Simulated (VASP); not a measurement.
LuBi in VASP 6.6.1, single-point calculation

INCAR

```
ISMEAR = 0
ENCUT = 520
IBRION = -1
NELM = 120
LCHARG = .FALSE.
LWAVE = .FALSE.
NSW = 0
ALGO = Normal
ISIF = 2
LREAL = .FALSE.
LASPH = .TRUE.
EDIFF = 1E-7
NBANDS = 19
PREC = Medium
METAGGA = R2SCAN
SIGMA = 0.01
```

KPOINTS

```
KPOINTS created by Atomic Simulation Environment
0
Gamma
6 6 6
0 0 0
```

POSCAR

```
Lu Bi
 1.0000000000000000
    -0.0000000000000000    3.4623562627262343    3.4623562627262343
     3.4623562627262343    0.0000000000000000    3.4623562627262343
     3.4623562627262343    3.4623562627262343    0.0000000000000000
 Lu  Bi
   1   1
Cartesian
  0.0000000000000000  0.0000000000000000 -0.0000000000000000
  1.7311781313631172  1.7311781313631172  1.7311781313631172
```

The recommended PBE PAW datasets give the neutral cell 24 valence electrons.

Command

```
mpirun -np 1 vasp_std
```

Problem. Predict the outcome of this run.

Solution. It converged. Results: gap between bands v and c on the k mesh 1.83 eV; least direct gap on the k mesh 1.83 eV; pressure -0.4 GPa. Band v is the last that the valence electrons fill when counted band by band, and c is the next.

OSZICAR

```
N       E                     dE             d eps       ncg     rms          rms(c)
DAV:   1     0.807578513029E+02    0.80758E+02   -0.12393E+04   897   0.140E+03
DAV:   2    -0.898883097530E+02   -0.17065E+03   -0.16736E+03   959   0.538E+02
DAV:   3    -0.101881208917E+03   -0.11993E+02   -0.11909E+02  1000   0.130E+02
DAV:   4    -0.102192834155E+03   -0.31163E+00   -0.31136E+00   958   0.178E+01
DAV:   5    -0.102212874462E+03   -0.20040E-01   -0.20038E-01  1032   0.399E+00    0.196E+01
DAV:   6    -0.975230623976E+02    0.46898E+01   -0.13610E+00   832   0.218E+01    0.107E+01
DAV:   7    -0.975761013572E+02   -0.53039E-01   -0.78177E-01  1064   0.804E+00    0.254E+00
DAV:   8    -0.975740609124E+02    0.20404E-02   -0.33709E-02   992   0.216E+00    0.852E-01
DAV:   9    -0.975726269356E+02    0.14340E-02   -0.27834E-02   960   0.219E+00    0.351E-01
DAV:  10    -0.975726057788E+02    0.21157E-04   -0.20443E-03   968   0.508E-01    0.961E-02
DAV:  11    -0.975727415094E+02   -0.13573E-03   -0.34756E-04   908   0.134E-01    0.176E-02
DAV:  12    -0.975727363646E+02    0.51448E-05   -0.40350E-05   826   0.683E-02    0.115E-02
DAV:  13    -0.975727369810E+02   -0.61638E-06   -0.23523E-06  1042   0.160E-02    0.324E-03
DAV:  14    -0.975727371547E+02   -0.17368E-06   -0.11875E-07   484   0.315E-03    0.781E-04
DAV:  15    -0.975727371120E+02    0.42640E-07   -0.21080E-08   464   0.283E-03
   1 F= -.97572737E+02 E0= -.97572737E+02  d E =-.957010E-21
```

On sound settings r²SCAN gives a gap of 1.83 eV on its mesh and a pressure of -0.4 GPa for the intended cell.

Run time: the VASP run behind this (2 atoms in its input) took 77 s of wall time on one MPI rank of Intel Xeon Platinum 8488C. The host was shared with other jobs, which can slow a run.
